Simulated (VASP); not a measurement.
Given:

```
Li
1.0
   -1.72813     1.72813     1.72813
    1.72813    -1.72813     1.72813
    1.72813     1.72813    -1.72813
Li
1
Direct
  0.00000   0.00000   0.00000
```

Method: r2SCAN meta-GGA, VASP's PBE PAW potentials (set 64) (plane waves; VASP 6.6.1). Run with 600 eV cut-off, 14×14×14 Γ-centred mesh, first-order Methfessel-Paxton smearing of 0.10 eV, potentials Li_sv.

Energy and stress use the plane-wave basis of the starting cell.

**Question.** The ions, cell shape and volume at an external pressure of 10.0 GPa are relaxed. Predict the relaxed structure.

**Answer.** 
```
Li
1.0
   -1.52608     1.52608     1.52608
    1.52608    -1.52608     1.52608
    1.52608     1.52608    -1.52608
Li
1
Cartesian
  0.00000   0.00000   0.00000
```
Space group Im-3m (229), at a tolerance of 0.03 Å.

**Question.** How do energy and volume change from the first to the last step?

**Answer.** The energy (σ→0) changes by +149.2 meV/atom and the volume by -31.1 %, in 5 ionic steps.

The compound is Li in the bcc structure. This run relaxes it under an external pressure of 10 GPa. Symmetry was kept, so distortions that lower it aren't found.
